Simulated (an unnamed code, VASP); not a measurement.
**Zr (Zr strained to the junction's net): VASP beside the unnamed code**

One calculation is typed for both programs; each brings its own data sets. How far apart do they land? The structure shown is the end of the unnamed-code relaxation below.

Calculated with the unnamed code; plane waves, with VASP 6.6.1 beside it; PBE with D3(BJ).

## 1. Starting point

The structure is hexagonal, space group P6_3/mmc (No. 194). The conventional cell has a = 3.120 Å, b = 3.120 Å, c = 5.208 Å, α = 90.00°, β = 90.00°, γ = 120.00°. Nearest to Zr lie 12 Zr at 3.12 to 3.17 Å.

## 2. The unnamed code: relaxation, PBE with D3(BJ)

The unnamed code runs on its default PAW (the set named soft_2) files.

This run makes the geometry at which the two programs are then compared.

Input file input.yaml:

```yaml
crystal:
  lattice:
    - [3.12, 0.0, 0.0]
    - [-1.56, 2.7019992598, 0.0]
    - [0.0, 0.0, 5.293247678]
  atoms:
    - { symbol: Zr, position: [0.0, 0.0, 0.0] }
    - { symbol: Zr, position: [0.3333333333, 0.6666666667, 0.5] }
kpoints:
  mp_grid: { grid: [12, 12, 6] }
scf:
  occupations: { method: fermi_dirac, width: 0.1 }
  max_iter: 150
hamiltonian:
  xc: pbe
  dispersion: d3bj
relax:
  f_tol: 0.01
  max_steps: 40
  cell: { fix: [a, b, angles] }
```

Launch:

```console
$ dft run input.yaml --threads 4 --pin off --max-ram 16384MiB --backend cpu --events-out ev --progress --plain --runs-dir out
```

Numbers of over 12 decimals in the logs are rounded to 6 here.

The program printed:

```text
Engine: dft, aarch64-unknown-linux-gnu
Pseudopotentials: kind: paw
Pseudopotential: Zr, paw, valence charge 12, recommended cutoff 420 eV (normal), Zr.paw
Functional definition: PBE
  parameter kappa = 0.804
  parameter beta = 0.066725
  exchange = pbe_x(kappa = kappa, mu = beta*pi^2/3)
  correlation = pbe_c(beta = beta)
Crystal: 2 atoms, lattice volume = 44.623 Å³
Basis set: ecut = 420 eV, 881 PW (Γ), exchange–correlation on 48×48×72 points (8 copies of the dense FFT grid, shifted against one another)
Bands: 16, of which v1, the nominal top of the filled ones, is band 12 counted from 1 (11 counted from 0)
Symmetry: 24 space group operations
Space group: P63/mmc (ITA 194), of the structure as read, at distance tolerance 3.5e-5 Å
k-points: 76 of 864
Non-local potential: Zr, projectors of the file, l = 0: 3, l = 1: 2, l = 2: 2, l = 3: 2
PAW form: soft (Blöchl's): semilocal exchange-correlation on the pseudo side does not see the compensation charge
PAW one-centre angular grid: Zr, 590 points (default); XC on 64 Gauss nodes
Initial density: superposition of atomic densities (neutral atoms: chi_scale 0, normalization atom), corrected by the library's trained network
Initial wavefunctions: pseudopotential atomic-orbital guess
Functional: x = pbe(κ = 0.804, μ = 0.219515), c = pbe(β = 0.066725)
SCF iter   1: F=—  HF=-8368.754861 eV  |F-HF|=—  |Δ(HF+E_count)|=         —  Δρ=2.60e-3  dr2=1.06e-3  ethr=1.77e-3  ⟨swp⟩=4.8  Hψ=5156  notcnv=0
preconditioner: auto → Kerker (q_TF=auto, 2.460 Å⁻¹)  [metal: Δε(μ)=0.029 eV  Ē_g=3.254 eV  σ=0.100 eV  W_gap=0.07  n_scr=10 (ndim 8)  ℏωp=15.7 eV  f_vac=0.000  D(μ)=2.38/eV (n_scr^D=22)]
SCF iter   2: F=—  HF=-8368.754392 eV  |F-HF|=—  |Δ(HF+E_count)|=   4.69e-4  Δρ=1.57e-3  dr2=4.48e-4  ethr=4.42e-6  ⟨swp⟩=2.6  Hψ=2653  notcnv=0
SCF iter   3: F=—  HF=-8368.754699 eV  |F-HF|=—  |Δ(HF+E_count)|=   3.06e-4  Δρ=3.01e-4  dr2=2.45e-5  ethr=1.87e-6  ⟨swp⟩=3.0  Hψ=2231  notcnv=0
SCF iter   4: F=—  HF=-8368.754713 eV  |F-HF|=—  |Δ(HF+E_count)|=   1.43e-5  Δρ=1.29e-4  dr2=5.16e-6  ethr=1.02e-7  ⟨swp⟩=2.3  Hψ=2031  notcnv=0
iter 5 did not close the SCF: its close was put off for the readings that it lacked (scf_convergence_deferred on its scf_iter line)
SCF iter   5: F=-8368.754712 eV  HF=-8368.754712 eV  |F-HF|=1.05e-8  |Δ(HF+E_count)|=   1.06e-6  Δρ=1.52e-5  dr2=6.77e-8  ethr=2.15e-8  ⟨swp⟩=2.0  Hψ=1925  notcnv=0
SCF iter   6: F=-8368.754712 eV  HF=-8368.754712 eV  |F-HF|=1.57e-9  |Δ(HF+E_count)|=   2.29e-9  Δρ=3.92e-6  dr2=3.82e-9  ethr=2.82e-10  ⟨swp⟩=2.0  Hψ=4033  notcnv=0
SCF 1 converged in 6 iterations: F = -8368.754712 eV  dr2 = 3.82e-9
  greatest PAW one-centre occupation: 0.996 electrons in one spin orbital (limit 2), on the Zr atom at site 1 (counted from 0), in its partial waves of l = 0
relax step   1: F+E_penalty+E_count = -8368.75471180 eV  Δ(F+E_penalty+E_count) = +0.000e0 eV  max|allowed force component| = 4.720e-17 eV/Å  Δτ_max = 0.0000 Å  P = +0.322 GPa  Ω = 44.623 Å³  fix = [a, b, alpha, beta, gamma]  reactions: a +1.756, b +1.756 GPa  (6 SCF iters, dr2 threshold 1.00e-7 eV, accepted)
[...]
relax step   2: F+E_penalty+E_count = -8368.75911873 eV  Δ(F+E_penalty+E_count) = -4.407e-3 eV  max|allowed force component| = 1.041e-16 eV/Å  Δτ_max = 0.0000 Å  P = +2.982 GPa  Ω = 43.546 Å³  energy of the carried Pulay correction = +1.337e-4 eV  fix = [a, b, alpha, beta, gamma]  reactions: a +3.770, b +3.770 GPa  (5 SCF iters, dr2 threshold 2.00e-7 eV, accepted)
[...]
relax step   3: F+E_penalty+E_count = -8368.76062444 eV  Δ(F+E_penalty+E_count) = -1.506e-3 eV  max|allowed force component| = 3.238e-17 eV/Å  Δτ_max = 0.0000 Å  P = +1.998 GPa  Ω = 43.929 Å³  energy of the carried Pulay correction = +8.586e-5 eV  fix = [a, b, alpha, beta, gamma]  reactions: a +3.041, b +3.041 GPa  (4 SCF iters, dr2 threshold 2.00e-7 eV, accepted)
[...]
relax step   4: F+E_penalty+E_count = -8368.76063374 eV  Δ(F+E_penalty+E_count) = -9.293e-6 eV  max|allowed force component| = 7.401e-17 eV/Å  Δτ_max = 0.0000 Å  P = +2.055 GPa  Ω = 43.906 Å³  energy of the carried Pulay correction = +8.869e-5 eV  fix = [a, b, alpha, beta, gamma]  reactions: a +3.084, b +3.084 GPa  (3 SCF iters, dr2 threshold 1.95e-8 eV, accepted)
[...]
relax step   5: F+E_penalty+E_count = -8368.76055275 eV  Δ(F+E_penalty+E_count) = +8.098e-5 eV  max|allowed force component| = 8.558e-17 eV/Å  Δτ_max = 0.0000 Å  P = +2.054 GPa  Ω = 43.906 Å³  fix = [a, b, alpha, beta, gamma]  reactions: a +3.084, b +3.084 GPa  stress off target by 5.40e-3 GPa on what of the cell is left free  SCF on the basis re-selected at this cell (its energy is not comparable with the rows above)  (4 SCF iters)
basis re-selected at this cell: Δ(F+E_penalty+E_count) = +8.098e-5 eV, ΔP = -0.001 GPa vs the last step (what re-selecting the basis moved, of the pressure what is left beyond the Pulay correction that the steps carried, after the strain that the cell walked since its last selection, with what the two solves' SCF thresholds leave and, on support functions, any second-order correction that the steps lacked; it is no m [...]
SCF converged after 4 iterations
Free energy (F): -8368.760553 eV
Harris-Foulkes:  -8368.760553 eV  (|F-HF|=3.64e-12)
Internal energy: -8368.684992 eV  (E = F + TS)
E sigma→0 (E₀):  -8368.722772 eV
Entropy (-TS):   -0.075561 eV (-37.781 meV/atom)
Fermi energy:    14.935845 eV
--- Per-component energies (eV) ---
  E_band       = -168.453555
  E_kinetic    = 668.927414
  E_local      = -1198.996861  (includes V_loc(G=0)·N_el)
  E_nonlocal   = 161.691493
  E_hartree    = 372.246715
  E_xc         = -324.181315
  E_vxc        = -383.047998  (∫ρ·V_xc dr)
  E_paw        = -5908.567265  (= ΣΔE_a)
  E_vpaw       = -161.521091  (= ΣTr[D̂ρ^β])
  E_aug_tail   = 0.000050  (compensation charges beyond the density's cutoff)
  E_ewald      = -2138.681345
  E_disp       = -1.123879  (pairwise vdW)
  E_smearing   = -0.075561  (= −TS)
  E_closure    = -0.000000  (closes the sum)
  Σ components = -8368.760553   (vs F -8368.760553, Δ=0.00e0)
--- Forces (eV/Å), atoms counted from 1 ---
  atom   1  Zr     0.00000000     0.00000000     0.00000000
  atom   2  Zr     0.00000000    -0.00000000     0.00000000
  max |Σ_I F_I| component: 2.78e-17 eV/Å
--- Stress (GPa, compression-positive) ---
        3.083733       0.000000       0.000000
        0.000000       3.083733       0.000000
        0.000000       0.000000      -0.005397
  P = ⅓ Tr σ = 2.0540 GPa (20.540 kbar)
--- Band table (eV; the first three rows and the last of 76) ---
  k-point 0: bands = [... 8 lower, 9.2421, 11.7838, 15.6001, 15.9354, 15.9354, 16.0121, 16.5739, 16.5739]
  k-point 1: bands = [... 8 lower, 9.4724, 11.7597, 15.4441, 15.6247, 15.8698, 15.8698, 16.4398, 16.4398]
  k-point 2: bands = [... 8 lower, 10.1012, 11.5448, 14.9823, 15.0836, 15.8179, 15.8179, 16.1569, 16.1569]
  k-point 75: bands = [... 8 lower, 13.4587, 13.4587, 13.6806, 13.6806, 15.0261, 15.0261, 17.0043, 17.0043]
--- Relaxed structure (4 steps of the walk, 4 accepted, 1 SCFs on fresh bases) ---
  F+E_penalty+E_count = -8368.76055275 eV   max|allowed force component| = 8.558e-17 eV/Å   (the final SCF, on the basis selected at the relaxed cell)
  cell:  # Å, volume = 43.9060 Å³
    - [3.120000, 0, 0.0]
    - [-1.560000, 2.701999, 0.0]
    - [0.0, 0.0, 5.208162]
  atoms:
    - { symbol: Zr, position: [9.251858539620032e-18, -5.0885221963063393e-17, 0.0] }
    - { symbol: Zr, position: [0.333333, 0.666667, 0.5] }
```

The job ended after 2.7 s (4 threads of Arm Neoverse V2, shared host; peak memory 0.37 GiB).

## 3. VASP: single point, PBE with D3(BJ)

The same cell, functional, mesh and smearing now go to VASP, with its own data sets.

Lines of VASP's logs that name or quote its potential files are left out.

Input file INCAR:

```
SYSTEM = Zr
PREC = Accurate
ENCUT = 500
EDIFF = 1E-06
NELM = 120
ISMEAR = -1
SIGMA = 0.1
LREAL = .FALSE.
ALGO = Normal
GGA = PE
IVDW = 12
NBANDS = 18
LASPH = .TRUE.
LORBIT = 11
LWAVE = .FALSE.
LCHARG = .FALSE.
ISIF = 2
GGA_COMPAT = .FALSE.
```

Input file POSCAR:

```
Zr
1.0
    3.1200000000      0.0000000000      0.0000000000
   -1.5600000000      2.7019992598      0.0000000000
    0.0000000000      0.0000000000      5.2081615426
Zr
2
Direct
    0.0000000000      0.0000000000      0.0000000000
    0.3333333333      0.6666666667      0.5000000000
```

Input file KPOINTS:

```
Automatic mesh
0
Gamma
12 12 6
0 0 0
```

The projector-augmented-wave data sets are Zr_sv (PBE family, release 64).

Launch:

```console
$ mpirun -np 1 vasp_std
```

The program printed:

```text
[banner, memory and clock lines left out]
running    1 mpi-ranks, on    1 nodes
 distrk:  each k-point on    1 cores,    1 groups
 distr:  one band on    1 cores,    1 groups

 POSCAR found type information on POSCAR Zr
 POSCAR found :  1 types and       2 ions
 LDA part: xc-table for (Slater+PW92), standard interpolation
 POSCAR, INCAR and KPOINTS ok, starting setup
 FFT: planning ... GRIDC
 FFT: planning ... GRID_SOFT
 FFT: planning ... GRID
 WAVECAR not read
 entering main loop
       N       E                     dE             d eps       ncg     rms          rms(c)
DAV:   1     0.214404366363E+03    0.21440E+03   -0.13262E+04  2736   0.131E+03
DAV:   2    -0.421583994131E+01   -0.21862E+03   -0.21523E+03  3238   0.373E+02
DAV:   3    -0.173308004355E+02   -0.13115E+02   -0.12974E+02  4824   0.692E+01
DAV:   4    -0.176098630423E+02   -0.27906E+00   -0.27874E+00  3258   0.102E+01
DAV:   5    -0.176185674129E+02   -0.87044E-02   -0.87012E-02  4048   0.128E+00    0.160E+01
DAV:   6    -0.170931343071E+02    0.52543E+00   -0.82942E-01  2940   0.744E+00    0.656E+00
DAV:   7    -0.169976717182E+02    0.95463E-01   -0.57296E-01  3970   0.537E+00    0.112E+00
DAV:   8    -0.170044741018E+02   -0.68024E-02   -0.38075E-02  3558   0.155E+00    0.262E-01
DAV:   9    -0.170046852258E+02   -0.21112E-03   -0.13439E-03  3462   0.354E-01    0.331E-02
DAV:  10    -0.170046454652E+02    0.39761E-04   -0.36481E-05  3740   0.407E-02    0.215E-02
DAV:  11    -0.170046476418E+02   -0.21766E-05   -0.84165E-06  3008   0.335E-02    0.254E-03
DAV:  12    -0.170046475858E+02    0.55986E-07   -0.27895E-07  1650   0.388E-03
   1 F= -.18128121E+02 E0= -.18090354E+02  d E =-.755338E-01
```

Parts of OUTCAR (step 3):

```text
ion  position               nearest neighbor table
   1  0.000  0.000  0.000-   2 3.17   2 3.17   2 3.17   2 3.17   2 3.17   2 3.17
   2  0.333  0.667  0.500-   1 3.17   1 3.17   1 3.17   1 3.17   1 3.17   1 3.17

  LATTYP: Found a hexagonal cell.
 ALAT       =     3.1200000000
 C/A-ratio  =     1.6692825457

 Subroutine GETGRP returns: Found 24 space group operations
 (whereof 12 operations were pure point group operations)

The static configuration has the point symmetry D_3h.
 The point group associated with its full space group is D_6h.

 Found     76 irreducible k-points:

   k-points           NKPTS =     76   k-points in BZ     NKDIM =     76   number of bands    NBANDS=     18

   dimension x,y,z NGX =    24 NGY =   24 NGZ =   40
   dimension x,y,z NGXF=    48 NGYF=   48 NGZF=   80

   ENCUT  =  500.0 eV  36.75 Ry    6.06 a.u.   5.69  5.69  9.50*2*pi/ulx,y,z

   NELECT =      24.0000    total number of electrons

 k-points in reciprocal lattice and weights: Automatic mesh
   0.00000000  0.00000000  0.00000000       0.001
   0.08333333 -0.00000000  0.00000000       0.007
   0.16666667 -0.00000000  0.00000000       0.007
   0.25000000 -0.00000000  0.00000000       0.007
   0.33333333 -0.00000000  0.00000000       0.007
   0.41666667  0.00000000  0.00000000       0.007
   0.50000000 -0.00000000  0.00000000       0.003
   0.08333333  0.08333333  0.00000000       0.007
   0.16666667  0.08333333  0.00000000       0.014
[...]
0.33333333  0.25000000  0.50000000       0.014
   0.33333333  0.33333333  0.50000000       0.002

 average (electrostatic) potential at core
       1 -73.7525       2 -73.7525

 E-fermi :   9.6169

 k-point     1 :       0.0000    0.0000    0.0000
  band No.  band energies     occupation
    ...
      6     -16.5185      2.00000
      7     -16.4475      2.00000
      8     -16.4475      2.00000
      9       3.9112      2.00000
     10       6.4604      2.00000
     11      10.2819      0.00258
     12      10.6173      0.00009
     13      10.6173      0.00009
     14      10.6912      0.00004
     15      11.2558      0.00000
    ...

 k-point     2 :       0.0833   -0.0000    0.0000
  band No.  band energies     occupation
    ...
      6     -16.5261      2.00000
      7     -16.5153      2.00000
      8     -16.4575      2.00000
      9       4.1264      2.00000
     10       6.6677      2.00000
     11      10.0183      0.03546
     12      10.3116      0.00192
     13      10.7568      0.00002
     14      10.8201      0.00001
     15      11.0634      0.00000
    ...

 k-point     3 :       0.1667   -0.0000    0.0000
  band No.  band energies     occupation
    ...
      8     -16.4861      2.00000
      9       4.7244      2.00000
     10       7.1873      2.00000
     11       9.4800      1.59436
     12       9.4894      1.56291
     13      10.5292      0.00022
     14      11.2646      0.00000
     15      11.4146      0.00000
     16      11.4856      0.00000
     17      11.6606      0.00000
    ...

 Edisp (eV)   -1.12347

  Total       0.86001     0.86001     0.00522     0.00000    -0.00000     0.00000
  in kB      31.38264    31.38264     0.19033     0.00000    -0.00000     0.00000
  external pressure =       20.99 kB  Pullay stress =        0.00 kB

  energy-cutoff  :      500.00
  volume of cell :       43.91
      direct lattice vectors                 reciprocal lattice vectors
     3.120000000  0.000000000  0.000000000     0.320512821  0.185048163  0.000000000
    -1.560000000  2.701999260  0.000000000     0.000000000  0.370096326  0.000000000
     0.000000000  0.000000000  5.208161543     0.000000000  0.000000000  0.192006333

 POSITION                                       TOTAL-FORCE (eV/Angst)
 -----------------------------------------------------------------------------------
      0.00000      0.00000      0.00000         0.000000     -0.000000      0.000000
     -0.00000      1.80133      2.60408        -0.000000      0.000000      0.000000
 -----------------------------------------------------------------------------------
    total drift:                                0.000000     -0.000000     -0.000000

  FREE ENERGIE OF THE ION-ELECTRON SYSTEM (eV)
  ---------------------------------------------------
  free  energy   TOTEN  =       -18.1281206136 eV

  energy  without entropy=      -18.0525867703  energy(sigma->0) =      -18.09035369

 total charge
# of ion       s       p       d       tot
------------------------------------------
    1        2.242   5.959   1.701   9.903
    2        2.242   5.959   1.701   9.903
--------------------------------------------------
tot          4.485  11.918   3.402  19.805

[... 3 further parts left out ...]
```

The run ends at a pressure of 2.10 GPa.

## 4. Differences

Known differences besides the potentials themselves: the cutoff is 420 eV in the unnamed code and 500 eV in VASP; the unnamed code's pressure holds a Pulay correction, VASP's none. Total energies have different zeros and are not compared.

Both answers:

| quantity | unnamed code | VASP | difference |
| --- | --- | --- | --- |
| pressure (GPa) | 2.05 | 2.10 | -0.04 |

## 5. Results

| Property | Result |
| --- | --- |
| difference in pressure (single point, PBE with D3(BJ)) | -0.045 GPa |

What this shows: The difference in pressure is -0.045 GPa (single point, PBE with D3(BJ)), within the 1 GPa picked in this series as the mark of a large difference. Such differences can come from data sets, numerical settings and the points named under the comparisons, not from the functional's error against experiment.

[Lines on the potential files, build, host, timing and source positions are cut from VASP's logs without a mark.]

[Logs are printed without paths, hosts, clocks, repeated set-up lines and the standing remarks that a program may print on its own settings, such as how far it seeks lower states.]

[Hosts, paths, dates, database ids (printed as entryN), source tags and the programs' standing remarks are cut or masked in the printed files.]

[VASP runs that did not converge can be left out without a line of their own.]
